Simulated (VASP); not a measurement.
CsBa3C3:

```
Cs Ba C
1.0
     5.92082    0.00000    0.00000
     0.00000    5.92082    0.00000
     0.00000    0.00000    5.92082
Cs Ba C
1 3 3
Direct
  0.00000 0.00000 0.00000
  0.50000 0.00000 0.00000
  0.00000 0.50000 0.00000
  0.00000 0.00000 0.50000
  0.00000 0.50000 0.50000
  0.50000 0.00000 0.50000
  0.50000 0.50000 0.00000
```

The cell was built by a generator and needn't be a form met in nature.

The cell isn't the ideal one: species swapped into the Ca3PCl3 type (Pm-3m, No. 221).

| Quantity | Value |
| --- | --- |
| Program | VASP 6.6.1 |
| Task | relaxation of cell and atoms |
| Functional | PBE |
| Potentials or basis | VASP PAW PBE potentials, release 64 (Cs_sv, Ba_sv, C) |
| Cutoff | 600 eV |
| k mesh | 4 × 4 × 4 |
| Occupations | gaussian, width 0.1 eV |
| Spin | no spin polarisation |

At the start: pressure 6.3 GPa; volume 29.65 Å³/atom.

Where does the relaxation end?

Over 3 steps the energy falls by 85.9 meV/atom and the volume is 34.69 Å³/atom (+17.0 %); space group Pm-3m (No. 221, to 0.05 Å).

Step by step:
```tsv
step	energy change (eV)	largest force (eV/Å)	pressure (GPa)	volume (Å³)
1	0.0000	0.0000	6.35	207.56
2	-0.6001	0.0000	-0.21	244.90
3	-0.6012	0.0000	0.02	242.85
```

Final structure:
```cif
data_structure
_symmetry_space_group_name_H-M 'P 1'
_symmetry_Int_Tables_number 1
_cell_length_a 6.2390
_cell_length_b 6.2390
_cell_length_c 6.2390
_cell_angle_alpha 90.000
_cell_angle_beta 90.000
_cell_angle_gamma 90.000
_cell_volume 242.85
loop_
_atom_site_label
_atom_site_type_symbol
_atom_site_fract_x
_atom_site_fract_y
_atom_site_fract_z
_atom_site_occupancy
Cs1 Cs 0.00000 0.00000 0.00000 1
Ba1 Ba 0.50000 0.00000 0.00000 1
Ba2 Ba 0.00000 0.50000 0.00000 1
Ba3 Ba 0.00000 0.00000 0.50000 1
C1 C 0.00000 0.50000 0.50000 1
C2 C 0.50000 0.00000 0.50000 1
C3 C 0.50000 0.50000 0.00000 1
```

Caveat: the volume moved by over 15 % at a fixed basis, so the end points are rough.

Time and hardware: the PBE cell relaxation behind this (7 atoms in its input) took 7.1 min of wall time on one MPI rank of Intel Xeon Platinum 8488C (Sapphire Rapids). The command was `mpirun -np 1 vasp_std > vasp.out`. The host was shared, so the time is rough.
